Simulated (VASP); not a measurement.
Output of a VASP run:

### OSZICAR
```
       N       E                     dE             d eps       ncg     rms          rms(c)
DAV:   1     0.965011190636E+02    0.96501E+02   -0.99294E+03   576   0.123E+03
DAV:   2    -0.193074270559E+01   -0.98432E+02   -0.96475E+02   704   0.243E+02
DAV:   3    -0.650324198418E+01   -0.45725E+01   -0.45614E+01   608   0.472E+01
DAV:   4    -0.654240863827E+01   -0.39167E-01   -0.39162E-01   692   0.525E+00
DAV:   5    -0.654295327652E+01   -0.54464E-03   -0.54464E-03   674   0.607E-01    0.276E+00
DAV:   6    -0.599021652532E+01    0.55274E+00   -0.10633E+00   650   0.560E+00    0.181E+00
DAV:   7    -0.594076071537E+01    0.49456E-01   -0.24559E-01   572   0.231E+00    0.119E+00
DAV:   8    -0.593849346813E+01    0.22672E-02   -0.42687E-02   596   0.140E+00    0.256E-01
DAV:   9    -0.593741469132E+01    0.10788E-02   -0.71657E-03   686   0.399E-01    0.148E-01
DAV:  10    -0.593784733945E+01   -0.43265E-03   -0.86241E-04   584   0.181E-01    0.475E-02
DAV:  11    -0.593784949581E+01   -0.21564E-05   -0.39997E-05   698   0.437E-02    0.937E-03
DAV:  12    -0.593785225976E+01   -0.27639E-05   -0.53835E-06   590   0.128E-02    0.595E-03
DAV:  13    -0.593785197186E+01    0.28790E-06   -0.39501E-07   668   0.407E-03    0.345E-04
DAV:  14    -0.593785197811E+01   -0.62578E-08   -0.29411E-08   304   0.963E-04
   1 F= -.64948984E+01 E0= -.64948984E+01  d E =0.000000E+00
```

File OUTCAR:
```
------------------------ aborting loop because EDIFF is reached ----------------------------------------
 Edisp (eV)   -0.55705
  FORCE on cell =-STRESS in cart. coord.  units (eV):
  Direction    XX          YY          ZZ          XY          YZ          ZX
  --------------------------------------------------------------------------------------
  Total      -0.00391    -0.00391    -0.00391     0.00000     0.00000     0.00000
  in kB      -0.09108    -0.09108    -0.09108     0.00000     0.00000     0.00000
  external pressure =       -0.09 kB  Pullay stress =        0.00 kB
  volume of cell :       68.84
      direct lattice vectors                 reciprocal lattice vectors
     4.098407867  0.000000000  0.000000000     0.243997189  0.000000000  0.000000000
     0.000000000  4.098407867  0.000000000     0.000000000  0.243997189  0.000000000
     0.000000000  0.000000000  4.098407867     0.000000000  0.000000000  0.243997189
  FREE ENERGIE OF THE ION-ELECTRON SYSTEM (eV)
  ---------------------------------------------------
  free  energy   TOTEN  =        -6.4948984203 eV

  energy  without entropy=       -6.4948984203  energy(sigma->0) =       -6.49489842

 total charge

# of ion       s       p       d       tot
------------------------------------------
    1        1.313   0.083   9.667  11.064
    2        1.599   3.487   0.000   5.086
--------------------------------------------------
tot          2.912   3.570   9.667  16.150
```
(Selected blocks of OUTCAR.)

### POSCAR
```
TlCl
1
    4.0984078669     0.0000000000     0.0000000000
    0.0000000000     4.0984078669     0.0000000000
    0.0000000000     0.0000000000     4.0984078669
Tl Cl
1 1
Direct
  0.0000000000   0.0000000000   0.0000000000
  0.5000000000   0.5000000000   0.5000000000
```

Problem. Write an INCAR and KPOINTS that could have produced this output.

Solution. One answer among several that fit: the input of the run itself, PBE GGA with D3 dispersion (zero damping), plane waves, VASP's PBE PAW potentials (set 64).

### INCAR
```
ALGO = Normal
EDIFF = 1E-7
ENCUT = 520
GGA = PE
ISIF = 2
ISMEAR = -5
IVDW = 11
LASPH = T
LCHARG = T
LMAXMIX = 4
LORBIT = 11
LREAL = F
LWAVE = F
NEDOS = 601
NELM = 100
PREC = Accurate
SYSTEM = TlCl
```

KPOINTS:
```
Automatic mesh
0
Gamma
7 7 7
0 0 0
```

POTCAR, in this order: Tl_d Cl (PBE.64 set). Program: vasp_std.

The compound is TlCl in the CsCl type structure. It was relaxed first, which changed the volume by +22 %.
